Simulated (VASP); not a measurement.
# K2MnF4 (I4/mmm) in VASP: single point with r2SCAN

Aim: the single point of K2MnF4 with r2SCAN.

All numbers are computed with VASP 6.6.1; they aren't measurements. Logs are shortened: lines on timing, memory, paths and dates and some standing lists are left out, and cuts for length are marked.

## (1) The cell of the first run

Symmetry: I4/mmm, No. 139, tetragonal system. Conventional cell: a = 4.098 Å, b = 4.098 Å, c = 12.580 Å, α = 90.00°, β = 90.00°, γ = 90.00°. F (site symmetry mmm) has 2 Mn at 2.05 Å and 4 K at 2.73 Å and 8 F at 2.81 to 2.90 Å within 2.9 Å. Within 2.6 Å of F (site symmetry 4mm) lie 1 Mn at 1.92 Å and 1 K at 2.57 Å. Within 3.7 Å of K (site symmetry 4mm) lie 9 F at 2.57 to 2.90 Å and 4 Mn at 3.41 Å and 1 K at 3.60 Å. Within 2.5 Å of Mn (site symmetry 4/mmm) lie 6 F at 1.92 to 2.05 Å.

## (2) Single point, r2SCAN, collinear spin, ferromagnetic start

Contents of POSCAR:

```
K2MnF4
1.0
    0.0000000000      4.0981160000      0.0000000000
    4.0981160000      0.0000000000      0.0000000000
    2.0490580000      2.0490580000     -6.2899700000
F K Mn
4 2 1
Direct
    0.0000000000      0.5000000000      0.0000000000
    0.5000000000      0.0000000000      0.0000000000
    0.1523000000      0.1523000000      0.6954000000
    0.8477000000      0.8477000000      0.3046000000
    0.3569000000      0.3569000000      0.2862000000
    0.6431000000      0.6431000000      0.7138000000
    0.0000000000      0.0000000000      0.0000000000
```

Contents of INCAR.step1:

```
SYSTEM = K2MnF4
PREC = Accurate
ENCUT = 520
ISMEAR = -1
SIGMA = 0.0592
LREAL = .FALSE.
LASPH = .TRUE.
NELM = 150
ISPIN = 2
MAGMOM = 0.09 0.09 0.06 0.06 0 0 4.39
LMAXMIX = 4
NBANDS = 42
ISYM = 0
GGA = PE
ALGO = Normal
EDIFF = 1E-4
LWAVE = .TRUE.
LCHARG = .FALSE.
KPAR = 2
```

Contents of INCAR.step2:

```
SYSTEM = K2MnF4
PREC = Accurate
ENCUT = 520
EDIFF = 1E-6
ISMEAR = -1
SIGMA = 0.0592
LREAL = .FALSE.
LASPH = .TRUE.
NELM = 150
ALGO = Normal
ISIF = 2
LWAVE = .FALSE.
LCHARG = .TRUE.
ISPIN = 2
MAGMOM = 0.09 0.09 0.06 0.06 0 0 4.39
LORBIT = 11
LMAXMIX = 4
METAGGA = R2SCAN
LMIXTAU = .TRUE.
LVHAR = .TRUE.
NBANDS = 42
ISYM = 0
ISTART = 1
KPAR = 2
```

Contents of KPOINTS:

```
regular mesh
0
G
  5 5 5
  0 0 0
```

Potentials or basis: VASP PAW PBE potentials, release 64 (F, K_sv, Mn_pv).

Launch:

```
cat potpaw_PBE.64/F/POTCAR potpaw_PBE.64/K_sv/POTCAR potpaw_PBE.64/Mn_pv/POTCAR > POTCAR
cp INCAR.step1 INCAR
mpirun -np 2 vasp_std > vasp.out
cp INCAR.step2 INCAR
mpirun -np 2 vasp_std > vasp.out
```

OUTCAR:

```text
SYSTEM = K2MnF4
   PREC = Accurate
   ENCUT = 520
   EDIFF = 1E-6
   ISMEAR = -1
   LREAL = .FALSE.
   LASPH = .TRUE.
   NELM = 150
   ISIF = 2
   ISPIN = 2
   LORBIT = 11
   METAGGA = R2SCAN
   ISYM = 0
   ISTART = 1

 ion  position               nearest neighbor table
   1  0.000  0.500  0.000-   7 2.05   7 2.05   6 2.73   5 2.73   6 2.73   5 2.73
   2  0.500  0.000  0.000-   7 2.05   7 2.05   5 2.73   6 2.73   6 2.73   5 2.73
   3  0.152  0.152  0.695-   7 1.92   5 2.57
   4  0.848  0.848  0.305-   7 1.92   6 2.57
   5  0.357  0.357  0.286-   3 2.57   2 2.73   1 2.73   2 2.73   1 2.73   7 3.41   7 3.41   7 3.41
                             7 3.41   6 3.60
   6  0.643  0.643  0.714-   4 2.57   2 2.73   1 2.73   2 2.73   1 2.73   7 3.41   7 3.41   7 3.41
                             7 3.41   5 3.60
   7  0.000  0.000  0.000-   3 1.92   4 1.92   1 2.05   2 2.05   1 2.05   2 2.05   6 3.41   5 3.41
                             5 3.41   6 3.41   5 3.41   6 3.41   6 3.41   5 3.41

IMPORTANT INFORMATION: All symmetrisations will be switched off!
NOSYMM: (Re-)initialisation of all symmetry stuff for point group C_1.

----------------------------------------------------------------------------------------

                                     Primitive cell

  volume of cell :     105.6372

  direct lattice vectors                    reciprocal lattice vectors
     0.000000000  4.098116000  0.000000000     0.000000000  0.244014567  0.079491635
     4.098116000  0.000000000  0.000000000     0.244014567  0.000000000  0.079491635
     2.049058000  2.049058000 -6.289970000     0.000000000  0.000000000 -0.158983270

  length of vectors
     4.098116000  4.098116000  6.925388074     0.256635985  0.256635985  0.158983270

  position of ions in fractional coordinates (direct lattice)
     0.000000000  0.500000000  0.000000000
     0.500000000  0.000000000  0.000000000
     0.152300000  0.152300000  0.695400000
     0.847700000  0.847700000  0.304600000
     0.356900000  0.356900000  0.286200000
     0.643100000  0.643100000  0.713800000
     0.000000000  0.000000000  0.000000000

  ion indices of the primitive-cell ions
   primitive index   ion index
                 1           1
                 2           2
                 3           3
                 4           4
                 5           5
                 6           6
                 7           7

----------------------------------------------------------------------------------------

 KPOINTS: regular mesh

Automatic generation of k-mesh.
 Grid dimensions read from file:
 generate k-points for:    5    5    5

 Generating k-lattice:

  Cartesian coordinates                     Fractional coordinates (reciprocal lattice)
     0.000000000  0.048802913  0.015898327     0.200000000  0.000000000 -0.000000000
     0.048802913  0.000000000  0.015898327     0.000000000  0.200000000 -0.000000000
     0.000000000  0.000000000 -0.031796654     0.000000000  0.000000000  0.200000000

  Length of vectors
     0.051327197  0.051327197  0.031796654

  Shift w.r.t. Gamma in fractional coordinates (k-lattice)
     0.000000000  0.000000000  0.000000000

 Subroutine IBZKPT returns following result:
 ===========================================

 Found     63 irreducible k-points:

 Following reciprocal coordinates:
            Coordinates               Weight
  0.000000  0.000000  0.000000      1.000000
  0.200000  0.000000  0.000000      2.000000
  0.000000 -0.200000 -0.200000      2.000000
 -0.200000  0.000000 -0.200000      2.000000
  0.000000  0.200000  0.000000      2.000000
  0.400000  0.000000  0.000000      2.000000
[... 16 lines left out ...]
  0.200000  0.400000  0.400000      2.000000
  0.400000 -0.200000  0.200000      2.000000
 [... further k-points ...]
   k-points           NKPTS =     63   k-points in BZ     NKDIM =     63   number of bands    NBANDS=     42
   number of dos      NEDOS =    301   number of ions     NIONS =      7
   total plane-waves  NPLWV =  48600
   dimension x,y,z NGX =    30 NGY =   30 NGZ =   54
   dimension x,y,z NGXF=    60 NGYF=   60 NGZF=  108
   ions per type =               4   2   1
   NGX,Y,Z   is equivalent  to a cutoff of  12.17, 12.17, 12.96 a.u.
   NGXF,Y,Z  is equivalent  to a cutoff of  24.34, 24.34, 25.93 a.u.
 SYSTEM =  K2MnF4
   PREC   = accura    normal or accurate (medium, high low for compatibility)
   ISTART =      1    job   : 0-new  1-cont  2-samecut
   ICHARG =      0    charge: 1-file 2-atom 10-const
   ISPIN  =      2    spin polarized calculation?
   LNONCOLLINEAR =      F non collinear calculations
   LSORBIT =      F    spin-orbit coupling
   LASPH  =      T    aspherical Exc in radial PAW
   ENCUT  =  520.0 eV  38.22 Ry    6.18 a.u.   7.62  7.62 12.88*2*pi/ulx,y,z
   NELM   =    150;   NELMIN=  2; NELMDL=  0     # of ELM steps
   EDIFF  = 0.1E-05   stopping-criterion for ELM
   LREAL  =      F    real-space projection
   EDIFFG = 0.1E-04   stopping-criterion for IOM
   NSW    =      0    number of steps for IOM
   IBRION =     -1    ionic relax: 0-MD 1-quasi-New 2-CG
   NFREE  =      0    steps in history (QN), initial steepest desc. (CG)
   ISIF   =      2    stress and relaxation
   ISYM   =      0    0-nonsym 1-usesym 2-fastsym
   POTIM  = 0.5000    time-step for ionic-motion
   TEBEG  =    0.0;   TEEND  =   0.0 temperature during run
   PSTRESS=    0.0 pullay stress
   NELECT =      59.0000    total number of electrons
   NUPDOWN=      -1.0000    fix difference up-down
   EMIN   =  10.00;   EMAX   =-10.00  energy-range for DOS
   EFERMI =   0.00;   METHOD = LEGACY
   ISMEAR =    -1;   SIGMA  =   0.06  broadening in eV -4-tet -1-fermi 0-gaus
   EFERMI_NEDOS =   21; number of points for ismear=-14 and -15
   IALGO  =     38    algorithm
   IMIX   =      4    mixing-type and parameters
     AMIX     =   0.40;   BMIX     =  1.00
     AMIX_MAG =   1.60;   BMIX_MAG =  1.00
  volume/ion in A,a.u.               =      15.09       101.84
  Fermi-wavevector in a.u.,A,eV,Ry     =   1.348196  2.547722 24.730404  1.817633
  Thomas-Fermi vector in A             =   2.475885
   LORBIT       =     11    0 simple, 1 ext, 2 COOP (PROOUT), +10 PAW based schemes
   METAGGA = R2SCAN    functional components
   LHFCALC =     F    Hartree Fock is set to
   AEXX    =    0.0000 exact exchange contribution
   IVDW    =     0    specifies the selected vdW correction
   LEPSILON=     F    determine dielectric tensor
   LRPA    =     F    only Hartree local field effects (RPA)
 spin polarized calculation
  energy-cutoff  :      520.00
  volume of cell :      105.64
 maximum number of plane-waves:      2868
   NGX = 15   NGY = 15   NGZ = 25

 number of electron      58.9999994 magnetization       4.9999994

 Free energy of the ion-electron system (eV)
  ---------------------------------------------------
  ext. energy  EPLUGINS =         0.00000000
  ---------------------------------------------------
  free energy    TOTEN  =       -59.66677698 eV

  energy without entropy =      -59.66677690  energy(sigma->0) =      -59.66677694

 E-fermi :   4.1871     XC(G=0):  -9.8098

 val. band max:        3.2474603299   @ k =  -0.4000  -0.4000   0.2000
 cond. band min:       4.9026400157   @ k =   0.0000   0.0000   0.0000
 fundamental gap:      1.6551796858
 Fermi energy:         4.1870936475

 spin component 1

 k-point     1 :       0.0000    0.0000    0.0000
  band No.  band energies     occupation
      1     -48.9546      1.00000
      2     -48.9546      1.00000
      3     -48.8810      1.00000
      4     -29.2501      1.00000
      5     -29.1813      1.00000
      6     -23.5941      1.00000
[... 33 lines left out ...]
     40      10.5676      0.00000
     41      10.5956      0.00000

 k-point     2 :       0.2000    0.0000    0.0000
  band No.  band energies     occupation
      1     -48.9561      1.00000
      2     -48.9545      1.00000
      3     -48.8809      1.00000
      4     -29.2385      1.00000
      5     -29.1818      1.00000
      6     -23.5505      1.00000
[... 962 lines left out ...]
      1     -48.9584      1.00000
      2     -48.9560      1.00000
      3     -48.8808      1.00000
      4     -29.2130      1.00000
      5     -29.1809      1.00000
      6     -23.4188      1.00000
[... 33 lines left out ...]
     40      10.8075      0.00000
     41      11.4389      0.00000

 [... further k-points ...]

 spin component 2

 k-point     1 :       0.0000    0.0000    0.0000
  band No.  band energies     occupation
      1     -42.5297      1.00000
      2     -42.5290      1.00000
      3     -42.4479      1.00000
      4     -29.2479      1.00000
      5     -29.1798      1.00000
      6     -23.4063      1.00000
[... 33 lines left out ...]
     40      10.8407      0.00000
     41      11.4325      0.00000

 k-point     2 :       0.2000    0.0000    0.0000
  band No.  band energies     occupation
      1     -42.5329      1.00000
      2     -42.5292      1.00000
      3     -42.4478      1.00000
      4     -29.2364      1.00000
      5     -29.1803      1.00000
      6     -23.3620      1.00000
[... 962 lines left out ...]
      1     -42.5384      1.00000
      2     -42.5326      1.00000
      3     -42.4476      1.00000
      4     -29.2112      1.00000
      5     -29.1794      1.00000
      6     -23.2275      1.00000
[... 33 lines left out ...]
     40      10.9129      0.00000
     41      11.5410      0.00000

 [... further k-points ...]

 [bands above 41 left out]

------------------------ aborting loop because EDIFF is reached ----------------------------------------

  FORCE on cell =-STRESS in cart. coord.  units (eV):
  Direction    XX          YY          ZZ          XY          YZ          ZX
  --------------------------------------------------------------------------------------
  -------------------------------------------------------------------------------------
  Total        3.7775658      3.7775657      8.9728984     -0.0040610     -0.0141247     -0.0141254
  in kB       57.2935257     57.2935243    136.0900149     -0.0615917     -0.2142267     -0.2142373
  external PRESSURE =      83.5590217 kB  Pullay stress =       0.0000000 kB

 VOLUME and BASIS-vectors are now :
 -----------------------------------------------------------------------------
  energy-cutoff  :      520.00
  volume of cell :      105.64
      direct lattice vectors                 reciprocal lattice vectors
     0.000000000  4.098116000  0.000000000     0.000000000  0.244014567  0.079491635
     4.098116000  0.000000000  0.000000000     0.244014567  0.000000000  0.079491635
     2.049058000  2.049058000 -6.289970000     0.000000000  0.000000000 -0.158983270

 POSITION                                       TOTAL-FORCE (eV/Angst)
 -----------------------------------------------------------------------------------
      2.04906      0.00000      0.00000        -0.000006     -0.000000     -0.000000
      0.00000      2.04906      0.00000        -0.000000      0.000000     -0.000000
      2.04906      2.04906     -4.37405        -0.000021     -0.000021      2.068575
      4.09812      4.09812     -1.91592         0.000021      0.000021     -2.068575
      2.04906      2.04906     -1.80019        -0.000648     -0.000648     -0.080186
      4.09812      4.09812     -4.48978         0.000647      0.000648      0.080186
      0.00000      0.00000      0.00000         0.000006     -0.000000      0.000000
 -----------------------------------------------------------------------------------
    total drift:                                0.000000      0.000000      0.000000

  FREE ENERGIE OF THE ION-ELECTRON SYSTEM (eV)
  ---------------------------------------------------
  free  energy   TOTEN  =       -59.6667769842 eV

  energy  without entropy=      -59.6667768983  energy(sigma->0) =      -59.66677694

 total charge

# of ion       s       p       d       tot
------------------------------------------
    1        1.739   4.420   0.000   6.160
    2        1.739   4.420   0.000   6.160
    3        1.737   4.406   0.000   6.143
    4        1.737   4.406   0.000   6.143
    5        1.958   5.686   0.027   7.671
    6        1.958   5.686   0.027   7.671
    7        0.222   6.219   5.059  11.500
--------------------------------------------------
tot         11.090  35.244   5.112  51.447

 magnetization (x)

# of ion       s       p       d       tot
------------------------------------------
    1        0.009   0.063   0.000   0.071
    2        0.009   0.063   0.000   0.071
    3        0.004   0.041   0.000   0.045
    4        0.004   0.041   0.000   0.045
    5        0.000   0.000   0.001   0.001
    6        0.000   0.000   0.001   0.001
    7        0.023   0.025   4.519   4.567
--------------------------------------------------
tot          0.048   0.232   4.521   4.802
```

It took 8.8 min on 2 MPI ranks of Intel Xeon 6975P-C (Granite Rapids), shared host; peak memory 0.54 GiB.

Results:

| Property | Result |
| --- | --- |
| Free energy | -59.6668 eV |
| Pressure | 8.4 GPa |
| Largest force | 2.069 eV/Å |
| Band gap on the k mesh | 1.66 eV (least direct gap 2.66 eV) |
| Net moment | 5.00 μB per cell |
| Site moments | F +0.07, +0.04 (each value once); K +0.00; Mn +4.57 μB |
| Valence electrons inside the program's atomic spheres | F 6.16, 6.14 (each value once); K 7.67; Mn 11.50 |

Forces in eV/Å, atoms in the order of the input:
```
F    0.000  0.000  0.000
F    0.000  0.000  0.000
F    0.000  0.000  2.069
F    0.000  0.000 -2.069
K   -0.001 -0.001 -0.080
K    0.001  0.001  0.080
Mn   0.000  0.000  0.000
```

Levels at points of the mesh, in eV from the valence-band top:
Spin up:
```tsv
k point	band 29	band 30	band 31	band 32	band 33	band 34	band 35	band 36
(0.00, 0.00, 0.00)	-2.30	-2.30	-2.20	-1.01	1.66	4.64	5.34	5.59
```
Spin down:
| k point | band 23 | band 24 | band 25 | band 26 | band 27 | band 28 | band 29 | band 30 | band 31 | band 32 |
| --- | --- | --- | --- | --- | --- | --- | --- | --- | --- | --- |
| (0.00, 0.00, 0.00) | -6.21 | -6.21 | -5.89 | -5.79 | -5.79 | 1.88 | 2.50 | 3.05 | 3.05 | 3.70 |

Caveat: the stress differs along the axes, from 6 to 14 GPa; the PAW data sets were made with another functional, which shifts forces and pressure a little; a cell with one magnetic atom can't hold antiferromagnetic order, which such compounds often take. A k mesh can miss the band edges.
